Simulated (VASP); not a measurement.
A 63-atom supercell of MgO (rock salt) holds O vacancy in charge state -1. It is relaxed twice in PBE, and HSE06 then gives the energies at these fixed positions, with the total moment held at 1 and at 3 μB. These are HSE06 screened hybrid, VASP's PBE PAW potentials (set 64) (plane waves; VASP) values and carry that method's errors. Run with PREC = Normal, LREAL = Auto, ISYM = 0, NELECT = 251.0, EDIFF = 1E-5, 400 eV cut-off, 1×1×1 Γ-centred mesh, Gaussian smearing of 0.050 eV, potentials Mg O.

The cell is charged, with a uniform compensating background. The supercell is sampled at Γ alone, which is coarse: total energies, pressure and levels can be off, energies of defects by several tenths of an eV.

Task: Which spin state lies lower, and by how much?

Result: The state with 1 μB lies lower, by 3.43 eV.

The cell is a supercell with a defect, built from MgO (rock salt). The cell's shape and the atoms' positions come from PBE relaxations. In the state with 1 μB, the unpaired electron is spread over the cell, like one in the conduction band, and isn't bound at the vacancy.
